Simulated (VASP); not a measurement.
# GdCu2 (Fm-3m) in VASP: single point with PBE+U

Aim: the single point of GdCu2 with PBE+U.

Everything below comes from runs of VASP 6.6.1. Logs are shortened: lines on timing, memory, paths and dates and some standing lists are left out, and cuts for length are marked.

### 1 The cell of the first run

It takes space group Fm-3m (No. 225, cubic). The conventional cell has a = 6.040 Å, b = 6.040 Å, c = 6.040 Å, α = 90.00°, β = 90.00°, γ = 90.00°. Cu (site symmetry -43m) has 4 Gd at 2.62 Å and 6 Cu at 3.02 Å within 3.5 Å. Gd (site symmetry m-3m) has 8 Cu at 2.62 Å within 3.5 Å.

### 2 Single point, PBE+U, collinear spin, ferromagnetic start

Input file POSCAR:

```
GdCu2
1.0
    0.0000000000      3.0199922100      3.0199922100
    3.0199922100      0.0000000000      3.0199922100
    3.0199922100      3.0199922100      0.0000000000
Cu Gd
2 1
Direct
    0.2500000000      0.2500000000      0.2500000000
    0.7500000000      0.7500000000      0.7500000000
    0.0000000000      0.0000000000      0.0000000000
```

Input file INCAR.step1:

```
SYSTEM = GdCu2
ALGO = Normal
EDIFF = 1E-6
ENCUT = 610
GGA = PE
GGA_COMPAT = .FALSE.
ISIF = 2
ISMEAR = -1
ISPIN = 2
LASPH = .TRUE.
LCHARG = .TRUE.
LDAU = .TRUE.
LDAUJ = 0 0
LDAUL = 2 3
LDAUPRINT = 1
LDAUTYPE = 2
LDAUU = 6.65 5.2
LMAXMIX = 6
LORBIT = 11
LREAL = .FALSE.
LWAVE = .FALSE.
MAGMOM = 0.03 0.03 7.74
NBANDS = 39
NEDOS = 2001
NELM = 200
PREC = Accurate
SIGMA = 0.0157
```

Input file KPOINTS.step1:

```
k-points
0
G
  7 7 7
  0 0 0
```

Input file INCAR.step2:

```
SYSTEM = GdCu2
ALGO = Normal
EDIFF = 1E-6
ENCUT = 610
GGA = PE
GGA_COMPAT = .FALSE.
ICHARG = 11
ISIF = 2
ISMEAR = -5
ISPIN = 2
LASPH = .TRUE.
LCHARG = .FALSE.
LDAU = .TRUE.
LDAUJ = 0 0
LDAUL = 2 3
LDAUPRINT = 1
LDAUTYPE = 2
LDAUU = 6.65 5.2
LMAXMIX = 6
LORBIT = 10
LREAL = .FALSE.
LWAVE = .FALSE.
MAGMOM = 0.03 0.03 7.74
NEDOS = 1001
NELM = 200
PREC = Accurate
SIGMA = 0.0157
```

Input file KPOINTS.step2:

```
k-points
0
G
  11 11 11
  0 0 0
```

Potentials or basis: VASP PAW PBE potentials, release 64 (Cu_sv_GW, Gd).

Started as:

```bash
> cat potpaw_PBE.64/Cu_sv_GW/POTCAR potpaw_PBE.64/Gd/POTCAR > POTCAR
> cp INCAR.step1 INCAR
> cp KPOINTS.step1 KPOINTS
> mpirun -np 1 vasp_std > vasp.out
> cp INCAR.step2 INCAR
> cp KPOINTS.step2 KPOINTS
> mpirun -np 1 vasp_std > vasp.out
```

OUTCAR:

```text
SYSTEM = GdCu2
   EDIFF = 1E-6
   ENCUT = 610
   GGA = PE
   ICHARG = 11
   ISIF = 2
   ISMEAR = -5
   ISPIN = 2
   LASPH = .TRUE.
   LORBIT = 10
   LREAL = .FALSE.
   NELM = 200
   PREC = Accurate

 ion  position               nearest neighbor table
   1  0.250  0.250  0.250-   3 2.62   3 2.62   3 2.62   3 2.62
   2  0.750  0.750  0.750-   3 2.62   3 2.62   3 2.62   3 2.62
   3  0.000  0.000  0.000-   2 2.62   2 2.62   2 2.62   1 2.62   2 2.62   1 2.62   1 2.62   1 2.62

  LATTYP: Found a face centered cubic cell.
 ALAT       =     6.0399844200

  Lattice vectors:

 A1 = (   0.0000000000,   3.0199922100,   3.0199922100)
 A2 = (   3.0199922100,   0.0000000000,   3.0199922100)
 A3 = (   3.0199922100,   3.0199922100,   0.0000000000)

Analysis of symmetry for initial positions (statically):
=====================================================================
 Subroutine PRICEL returns:
 Original cell was already a primitive cell.

 Routine SETGRP: Setting up the symmetry group for a
 face centered cubic supercell.

 Subroutine GETGRP returns: Found 48 space group operations
 (whereof 48 operations were pure point group operations)
 out of a pool of 48 trial point group operations.

The static configuration has the point symmetry O_h .

Analysis of symmetry for dynamics (positions and initial velocities):
=====================================================================
 Subroutine PRICEL returns:
 Original cell was already a primitive cell.

 Routine SETGRP: Setting up the symmetry group for a
 face centered cubic supercell.

 Subroutine GETGRP returns: Found 48 space group operations
 (whereof 48 operations were pure point group operations)
 out of a pool of 48 trial point group operations.

The dynamic configuration has the point symmetry O_h .

Analysis of structural, dynamic, and magnetic symmetry:
=====================================================================
 Subroutine PRICEL returns:
 Original cell was already a primitive cell.

 Routine SETGRP: Setting up the symmetry group for a
 face centered cubic supercell.

 Subroutine GETGRP returns: Found 48 space group operations
 (whereof 48 operations were pure point group operations)
 out of a pool of 48 trial point group operations.

The overall configuration has the point symmetry O_h .

 Subroutine INISYM returns: Found 48 space group operations
 (whereof 48 operations are pure point group operations),
 and found     1 'primitive' translations

----------------------------------------------------------------------------------------

                                     Primitive cell

  volume of cell :      55.0868

[... 104 lines left out ...]
   NUPDOWN=      -1.0000    fix difference up-down
   EMIN   =  10.00;   EMAX   =-10.00  energy-range for DOS
   EFERMI =   0.00;   METHOD = LEGACY
   ISMEAR =    -5;   SIGMA  =   0.02  broadening in eV -4-tet -1-fermi 0-gaus
   EFERMI_NEDOS =   21; number of points for ismear=-14 and -15
   IALGO  =     38    algorithm
   IMIX   =      4    mixing-type and parameters
     AMIX     =   0.40;   BMIX     =  1.00
     AMIX_MAG =   1.60;   BMIX_MAG =  1.00
  volume/ion in A,a.u.               =      18.36       123.91
  Fermi-wavevector in a.u.,A,eV,Ry     =   1.646095  3.110669 36.866758  2.709630
  Thomas-Fermi vector in A             =   2.735781
   LORBIT       =     10    0 simple, 1 ext, 2 COOP (PROOUT), +10 PAW based schemes
 LDA+U is selected, type is set to LDAUTYPE =  2
   angular momentum for each species LDAUL =     2    3
   U (eV)           for each species LDAUU =   6.7  5.2
   J (eV)           for each species LDAUJ =   0.0  0.0
   GGA     = PE    functional components
   LHFCALC =     F    Hartree Fock is set to
   AEXX    =    0.0000 exact exchange contribution
   IVDW    =     0    specifies the selected vdW correction
   LEPSILON=     F    determine dielectric tensor
   LRPA    =     F    only Hartree local field effects (RPA)
 spin polarized calculation
 Fermi weights with tetrahedron method with Bloechl corrections
  energy-cutoff  :      610.00
  volume of cell :       55.09
 maximum number of plane-waves:      1901

atom =   1  type =  1  l = 2

 onsite density matrix

spin component  1
[... 87 lines left out ...]
  o =  0.0037  v =  0.0000  0.0000  0.0000  0.0000  0.0000  0.0000  0.0000 -0.0000  0.0000  0.0000 -0.0000 -0.0000 -1.0000 -0.0000      0.0000  0.0000  0.0000  0.0000  0.0000  0.0000  0.0000  0.0000  0.0000  0.0000  0.0000  0.0000  0.0000  0.0000
  o =  0.0037  v =  0.0000  0.0000  0.0000  0.0000  0.0000  0.0000  0.0000 -0.6124 -0.0000  0.7906 -0.0000 -0.0000  0.0000 -0.0000      0.0000  0.0000  0.0000  0.0000  0.0000  0.0000  0.0000  0.0000  0.0000  0.0000  0.0000  0.0000  0.0000  0.0000
  o =  0.0037  v =  0.0000  0.0000  0.0000  0.0000  0.0000  0.0000  0.0000 -0.0000  0.0000  0.0000 -0.0000  0.7906 -0.0000  0.6124      0.0000  0.0000  0.0000  0.0000  0.0000  0.0000  0.0000  0.0000  0.0000  0.0000  0.0000  0.0000  0.0000  0.0000
  o =  0.0039  v =  0.0000  0.0000  0.0000  0.0000  0.0000  0.0000  0.0000  0.7906 -0.0000  0.6124 -0.0000 -0.0000 -0.0000  0.0000      0.0000  0.0000  0.0000  0.0000  0.0000  0.0000  0.0000  0.0000  0.0000  0.0000  0.0000  0.0000  0.0000  0.0000
  o =  0.0039  v =  0.0000  0.0000  0.0000  0.0000  0.0000  0.0000  0.0000  0.0000  0.0000  0.0000 -0.0000  0.6124 -0.0000 -0.7906      0.0000  0.0000  0.0000  0.0000  0.0000  0.0000  0.0000  0.0000  0.0000  0.0000  0.0000  0.0000  0.0000  0.0000
  o =  0.0039  v =  0.0000  0.0000  0.0000  0.0000  0.0000  0.0000  0.0000 -0.0000  0.0000 -0.0000 -1.0000 -0.0000  0.0000  0.0000      0.0000  0.0000  0.0000  0.0000  0.0000  0.0000  0.0000  0.0000  0.0000  0.0000  0.0000  0.0000  0.0000  0.0000
  o =  0.0090  v =  0.0000  0.0000  0.0000  0.0000  0.0000  0.0000  0.0000 -0.0000 -1.0000 -0.0000 -0.0000  0.0000 -0.0000 -0.0000      0.0000  0.0000  0.0000  0.0000  0.0000  0.0000  0.0000  0.0000  0.0000  0.0000  0.0000  0.0000  0.0000  0.0000
  o =  0.9899  v = -0.0000  1.0000  0.0000  0.0000  0.0000  0.0000  0.0000  0.0000  0.0000  0.0000  0.0000  0.0000  0.0000  0.0000      0.0000  0.0000  0.0000  0.0000  0.0000  0.0000  0.0000  0.0000  0.0000  0.0000  0.0000  0.0000  0.0000  0.0000
  o =  0.9900  v = -0.0000  0.0000  0.0000 -0.0000 -0.0000 -1.0000 -0.0000  0.0000  0.0000  0.0000  0.0000  0.0000  0.0000  0.0000      0.0000  0.0000  0.0000  0.0000  0.0000  0.0000  0.0000  0.0000  0.0000  0.0000  0.0000  0.0000  0.0000  0.0000
  o =  0.9900  v = -0.0002  0.0000  0.0002 -0.0000 -0.7906  0.0000 -0.6123  0.0000  0.0000  0.0000  0.0000  0.0000  0.0000  0.0000      0.0000  0.0000  0.0000  0.0000  0.0000  0.0000  0.0000  0.0000  0.0000  0.0000  0.0000  0.0000  0.0000  0.0000
  o =  0.9900  v =  0.6123  0.0000 -0.7906 -0.0000 -0.0002 -0.0000 -0.0002  0.0000  0.0000  0.0000  0.0000  0.0000  0.0000  0.0000      0.0000  0.0000  0.0000  0.0000  0.0000  0.0000  0.0000  0.0000  0.0000  0.0000  0.0000  0.0000  0.0000  0.0000
  o =  0.9900  v = -0.0000 -0.0000 -0.0000  0.0000 -0.6123  0.0000  0.7906  0.0000  0.0000  0.0000  0.0000  0.0000  0.0000  0.0000      0.0000  0.0000  0.0000  0.0000  0.0000  0.0000  0.0000  0.0000  0.0000  0.0000  0.0000  0.0000  0.0000  0.0000
  o =  0.9900  v = -0.7906  0.0000 -0.6123 -0.0000  0.0000  0.0000 -0.0000  0.0000  0.0000  0.0000  0.0000  0.0000  0.0000  0.0000      0.0000  0.0000  0.0000  0.0000  0.0000  0.0000  0.0000  0.0000  0.0000  0.0000  0.0000  0.0000  0.0000  0.0000
  o =  0.9900  v = -0.0000 -0.0000 -0.0000  1.0000  0.0000 -0.0000 -0.0000  0.0000  0.0000  0.0000  0.0000  0.0000  0.0000  0.0000      0.0000  0.0000  0.0000  0.0000  0.0000  0.0000  0.0000  0.0000  0.0000  0.0000  0.0000  0.0000  0.0000  0.0000

 number of electron      56.0000034 magnetization       7.4056772

 Free energy of the ion-electron system (eV)
  ---------------------------------------------------
  ext. energy  EPLUGINS =         0.00000000
  ---------------------------------------------------
  free energy    TOTEN  =       -11.28690669 eV

  energy without entropy =      -11.28690669  energy(sigma->0) =      -11.28690669

 E-fermi :   4.6322     XC(G=0): -11.3642

 val. band max:        4.6421973096   @ k =   0.0909   0.0909   0.0000
 cond. band min:       4.5938415220   @ k =  -0.2727   0.4545   0.1818
 fundamental gap:     -0.0483557876
 Fermi energy:         4.6321817619

 spin component 1

 k-point     1 :       0.0000    0.0000    0.0000
  band No.  band energies     occupation
      1    -106.5849      1.00000
      2    -106.5847      1.00000
      3     -64.0412      1.00000
      4     -64.0412      1.00000
      5     -64.0412      1.00000
      6     -64.0341      1.00000
[... 1913 lines left out ...]
     36      11.2874      0.00000
     37      12.9985      0.00000

 [... further k-points ...]

------------------------ aborting loop because EDIFF is reached ----------------------------------------

  FORCE on cell =-STRESS in cart. coord.  units (eV):
  Direction    XX          YY          ZZ          XY          YZ          ZX
  --------------------------------------------------------------------------------------
  -------------------------------------------------------------------------------------
  Total        8.7058835      8.7058835      8.7058835     -0.0000000      0.0000000     -0.0000000
  in kB      253.2071540    253.2071540    253.2071540     -0.0000000      0.0000000     -0.0000000
  external PRESSURE =     253.2071540 kB  Pullay stress =       0.0000000 kB

 VOLUME and BASIS-vectors are now :
 -----------------------------------------------------------------------------
  energy-cutoff  :      610.00
  volume of cell :       55.09
      direct lattice vectors                 reciprocal lattice vectors
     0.000000000  3.019992210  3.019992210    -0.165563341  0.165563341  0.165563341
     3.019992210  0.000000000  3.019992210     0.165563341 -0.165563341  0.165563341
     3.019992210  3.019992210  0.000000000     0.165563341  0.165563341 -0.165563341

 POSITION                                       TOTAL-FORCE (eV/Angst)
 -----------------------------------------------------------------------------------
      1.51000      1.51000      1.51000         0.000000      0.000000      0.000000
      4.52999      4.52999      4.52999        -0.000000     -0.000000     -0.000000
      0.00000      0.00000      0.00000         0.000000     -0.000000     -0.000000
 -----------------------------------------------------------------------------------
    total drift:                                0.000000      0.000000      0.000000

  FREE ENERGIE OF THE ION-ELECTRON SYSTEM (eV)
  ---------------------------------------------------
  free  energy   TOTEN  =       -11.2869066945 eV

  energy  without entropy=      -11.2869066945  energy(sigma->0) =      -11.28690669

 total charge

# of ion       s       p       d       f       tot
--------------------------------------------------
    1        2.431   6.231   9.096   0.002  17.761
    2        2.431   6.231   9.096   0.002  17.761
    3        2.068   5.618   0.716   6.955  15.357
--------------------------------------------------
tot          6.931  18.081  18.908   6.959  50.878

 magnetization (x)

# of ion       s       p       d       f       tot
--------------------------------------------------
    1       -0.007   0.030  -0.005   0.000   0.020
    2       -0.007   0.030  -0.005   0.000   0.020
    3        0.002  -0.076   0.133   6.893   6.952
--------------------------------------------------
tot         -0.011  -0.015   0.124   6.893   6.991
```

Wall time 10 min (1 thread of Intel Xeon Platinum 8488C (Sapphire Rapids), shared host); peak memory 0.41 GiB.

Results:

- Net moment: 7.41 μB per cell
- Site moments: Cu +0.02; Gd +6.95 μB
- Valence electrons inside the program's atomic spheres: Cu 17.76; Gd 15.36

Levels at points of the mesh, in eV from the Fermi level:
Spin up:
| k point | band 28 | band 29 | band 30 | band 31 | band 32 | band 33 | band 34 | band 35 | band 36 | band 37 |
| --- | --- | --- | --- | --- | --- | --- | --- | --- | --- | --- |
| (0.00, 0.00, 0.00) | -4.20 | -3.68 | -3.68 | -0.32 | -0.32 | -0.32 | 3.28 | 3.28 | 5.47 | 8.23 |
Spin down:
| k point | band 22 | band 23 | band 24 | band 25 | band 26 | band 27 |
| --- | --- | --- | --- | --- | --- | --- |
| (0.00, 0.00, 0.00) | -3.66 | -3.66 | 0.23 | 0.23 | 0.23 | 2.60 |

Eigenvalues of the final occupation matrices:
| site | spin | trace | eigenvalues |
| --- | --- | --- | --- |
| site 1 d | 1 | 4.56 | 0.91 0.91 0.92 0.92 0.92 |
| site 1 d | 2 | 4.56 | 0.91 0.91 0.92 0.92 0.92 |
| site 2 d | 1 | 4.56 | 0.91 0.91 0.92 0.92 0.92 |
| site 2 d | 2 | 4.56 | 0.91 0.91 0.92 0.92 0.92 |
| site 3 f | 1 | 6.93 | 0.99 0.99 0.99 0.99 0.99 0.99 0.99 |
| site 3 f | 2 | 0.03 | 0.00 0.00 0.00 0.00 0.00 0.00 0.01 |

Caveat: spin-orbit coupling is left out, which moves the levels of the heavy elements; tetrahedron occupations give inexact forces and stress in metals. The state reached can hang on the start; a lower one may exist.
